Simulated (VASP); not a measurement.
Method: PBE GGA, VASP's PBE PAW potentials (set 64) (plane waves; VASP).

Input for VASP

KPOINTS:
```
Automatic mesh
0
Gamma
6 6 1
0 0 0
```

### POSCAR
```
MoSi2
1
    4.5850220000     0.0000000000     0.0000000000
    2.2925110000     8.2532860000     0.0000000000
    0.0000000000     0.0000000000    18.1707000000
Si Mo
12 6
Direct
  0.8628220000   0.1743570000   0.4298020000
  0.7458020000   0.4083960000   0.3302020000
  0.5935330000   0.7129350000   0.3697990000
  0.0150910000   0.8698180000   0.3902000000
  0.4014000000   0.0972010000   0.5498030000
  0.2843800000   0.3312400000   0.4501970000
  0.1321110000   0.6357790000   0.4898000000
  0.5536690000   0.7926620000   0.5102000000
  0.9399780000   0.0200450000   0.6697980000
  0.8229580000   0.2540840000   0.5701980000
  0.6706890000   0.5586230000   0.6098000000
  0.0922470000   0.7155060000   0.6302010000
  0.4389560000   0.0220870000   0.4100010000
  0.1696670000   0.5606650000   0.3499980000
  0.9775340000   0.9449320000   0.5300020000
  0.7082450000   0.4835100000   0.4699980000
  0.5161120000   0.8677760000   0.6500020000
  0.2468230000   0.4063540000   0.5899990000
```

### INCAR
```
SYSTEM = MoSi2
PREC = Accurate
ENCUT = 120
EDIFF = 1E-6
NELM = 100
ALGO = Normal
LREAL = Auto
LASPH = .TRUE.
ISMEAR = 0
SIGMA = 0.2
GGA = PE
LMAXMIX = 4
LWAVE = .FALSE.
LCHARG = .FALSE.
ISIF = 2
LDIPOL = .TRUE.
IDIPOL = 3
DIPOL = 0.5 0.5 0.5
```

POTCAR, in this order: Si Mo_sv (PBE.64 set). Program: vasp_std.

What VASP printed:

**OUTCAR**
```
 ion  position               nearest neighbor table
   1  0.863  0.174  0.430-   4 2.61  15 2.63  10 2.63  13 2.64  13 2.64   2 2.65  16 2.65   6 2.66
                             6 2.66
   2  0.746  0.408  0.330-   3 2.61  16 2.61  14 2.64  14 2.64   1 2.65
   3  0.594  0.713  0.370-   2 2.61  16 2.63   8 2.63  14 2.64  14 2.64  13 2.65   4 2.66   4 2.66
  LATTYP: Found a base centered orthorhombic cell.
 ALAT       =     4.5850220000
 B/A-ratio  =     3.6001074804
 C/A-ratio  =     3.9630562296
 Subroutine PRICEL returns:
 Original cell was already a primitive cell.
 Subroutine GETGRP returns: Found  4 space group operations
The static configuration has the point symmetry C_1 .
 The point group associated with its full space group is C_2h.
The dynamic configuration has the point symmetry C_1 .
 Subroutine INISYM returns: Found  4 space group operations
 Subroutine IBZKPT returns following result:
 Found     13 irreducible k-points:

 Following reciprocal coordinates:
            Coordinates               Weight
  0.000000  0.000000  0.000000      1.000000
  0.166667 -0.000000  0.000000      4.000000
  0.333333 -0.000000  0.000000      4.000000
  0.500000  0.000000  0.000000      2.000000
  0.000000  0.166667  0.000000      2.000000
  0.333333  0.166667  0.000000      2.000000
  0.500000  0.166667  0.000000      4.000000
 -0.333333  0.166667  0.000000      4.000000
 -0.166667  0.166667  0.000000      4.000000
  0.000000  0.333333  0.000000      2.000000
 -0.333333  0.333333  0.000000      2.000000
 -0.166667  0.333333  0.000000      4.000000
  0.000000  0.500000  0.000000      1.000000
   k-points           NKPTS =     13   k-points in BZ     NKDIM =     13   number of bands    NBANDS=     79
   number of dos      NEDOS =    301   number of ions     NIONS =     18
   total plane-waves  NPLWV =  35840
   dimension x,y,z NGX =    16 NGY =   32 NGZ =   70
   dimension x,y,z NGXF=    32 NGYF=   64 NGZF=  140
   ions per type =              12   6
...
```

### OSZICAR
```
       N       E                     dE             d eps       ncg     rms          rms(c)
DAV:   1     0.426679021434E+03    0.42668E+03   -0.40732E+04  3204   0.467E+02
DAV:   2    -0.758459826252E+02   -0.50253E+03   -0.49016E+03  2447   0.207E+02
DAV:   3    -0.952532312199E+02   -0.19407E+02   -0.18827E+02  2556   0.340E+01
DAV:   4    -0.961112702502E+02   -0.85804E+00   -0.85148E+00  2884   0.519E+00
DAV:   5    -0.961270039721E+02   -0.15734E-01   -0.15687E-01  2636   0.668E-01    0.181E+02
DAV:   6    -0.448551095059E+02    0.51272E+02   -0.27287E+02  2289   0.454E+01    0.964E+01
DAV:   7    -0.500020346916E+02   -0.51469E+01   -0.15286E+02  2504   0.340E+01    0.329E+01
DAV:   8    -0.364324085307E+02    0.13570E+02   -0.60860E+01  2510   0.200E+01    0.129E+01
DAV:   9    -0.359142831514E+02    0.51813E+00   -0.11145E+01  2661   0.928E+00    0.535E+00
DAV:  10    -0.356512057505E+02    0.26308E+00   -0.16176E+00  2717   0.432E+00    0.298E+00
DAV:  11    -0.356415167171E+02    0.96890E-02   -0.21307E-01  2676   0.146E+00    0.233E+00
DAV:  12    -0.356250669517E+02    0.16450E-01   -0.18654E-01  2612   0.164E+00    0.925E-01
DAV:  13    -0.356234169903E+02    0.16500E-02   -0.63180E-02  2644   0.102E+00    0.721E-01
DAV:  14    -0.356208732983E+02    0.25437E-02   -0.14699E-02  2725   0.483E-01    0.223E-01
DAV:  15    -0.356213461799E+02   -0.47288E-03   -0.34029E-03  2556   0.220E-01    0.161E-01
DAV:  16    -0.356219612615E+02   -0.61508E-03   -0.69407E-04  2476   0.823E-02    0.640E-02
DAV:  17    -0.356222480268E+02   -0.28677E-03   -0.31483E-04  2428   0.442E-02    0.300E-02
DAV:  18    -0.356223584696E+02   -0.11044E-03   -0.23537E-04  2436   0.403E-02    0.307E-02
DAV:  19    -0.356223974148E+02   -0.38945E-04   -0.50405E-05  2580   0.168E-02    0.199E-02
DAV:  20    -0.356224551626E+02   -0.57748E-04   -0.16401E-05  2396   0.124E-02    0.100E-02
DAV:  21    -0.356224776046E+02   -0.22442E-04   -0.42672E-06  1948   0.591E-03    0.683E-03
DAV:  22    -0.356224952470E+02   -0.17642E-04   -0.19913E-06  1668   0.474E-03    0.609E-03
DAV:  23    -0.356225000229E+02   -0.47759E-05   -0.63762E-07  1460   0.271E-03    0.296E-03
DAV:  24    -0.356225010312E+02   -0.10083E-05   -0.25468E-07  1300   0.164E-03    0.136E-03
DAV:  25    -0.356225012237E+02   -0.19247E-06   -0.68153E-08  1300   0.955E-04
   1 F= -.35622501E+02 E0= -.35534562E+02  d E =-.175878E+00
```

**OUTCAR**
```
------------------------ aborting loop because EDIFF is reached ----------------------------------------
  FORCE on cell =-STRESS in cart. coord.  units (eV):
  Direction    XX          YY          ZZ          XY          YZ          ZX
  --------------------------------------------------------------------------------------
  Total     -829.7596300   -836.6990421   -831.7999162      0.0000000      0.5472999      0.0000000
  in kB    -1933.4053093  -1949.5746862  -1938.1593369      0.0000000      1.2752518      0.0000000
  external PRESSURE =   -1940.3797775 kB  Pullay stress =       0.0000000 kB
  volume of cell :      687.61
      direct lattice vectors                 reciprocal lattice vectors
     4.585022000  0.000000000  0.000000000     0.218101462 -0.060581931  0.000000000
     2.292511000  8.253286000  0.000000000     0.000000000  0.121163861  0.000000000
     0.000000000  0.000000000 18.170700000     0.000000000  0.000000000  0.055033653
 POSITION                                       TOTAL-FORCE (eV/Angst)
 -----------------------------------------------------------------------------------
      4.35577      1.43902      7.80980        -0.000000     -0.211314     -0.212001
      4.35577      3.37061      6.00000        -0.000000      0.896745      0.404533
      4.35577      5.88406      6.71951         0.000000     -0.362554      0.227171
      2.06326      7.17886      7.09021         0.000000     -0.427756      0.142491
      2.06326      0.80223      9.99031         0.000000     -0.325998      0.629112
      2.06326      2.73382      8.18039         0.000000      0.325998     -0.629112
      2.06326      5.24727      8.90001         0.000000     -0.290793     -0.156058
      4.35577      6.54207      9.27069        -0.000000      0.290793      0.156058
      4.35577      0.16544     12.17070         0.000000     -0.896745     -0.404533
      4.35577      2.09703     10.36090         0.000000      0.211314      0.212001
      4.35577      4.61048     11.08049         0.000000      0.427756     -0.142491
      2.06326      5.90528     11.45119         0.000000      0.362554     -0.227171
      2.06326      0.18229      7.45001         0.000000     -0.640868      3.466822
      2.06326      4.62733      6.35971         0.000000     -0.574970      3.587288
      6.64828      7.79879      9.63051         0.000000     -0.742733     -0.738594
      4.35577      3.99055      8.54019         0.000000      0.742733      0.738594
      4.35577      7.16200     11.81099         0.000000      0.574970     -3.587288
      2.06326      3.35376     10.72069         0.000000      0.640868     -3.466822
 -----------------------------------------------------------------------------------
    total drift:                               -0.017273     -0.017460     -0.005642
  FREE ENERGIE OF THE ION-ELECTRON SYSTEM (eV)
  ---------------------------------------------------
  free  energy   TOTEN  =       -35.6225012237 eV

  energy  without entropy=      -35.4466231369  energy(sigma->0) =      -35.53456218
```
(Selected blocks of OUTCAR.)

The cut-off of 120 eV is far too low for these potentials: the SCF cycle converged, but the energy, forces and stress are not converged with the basis and don't describe the material. Most of the huge negative pressure is Pulay error, which pulls relaxed volumes low. The cell holds a wide vacuum, so values per volume refer to the whole cell.

The cell is a sheet with vacuum, built from a generated structure.
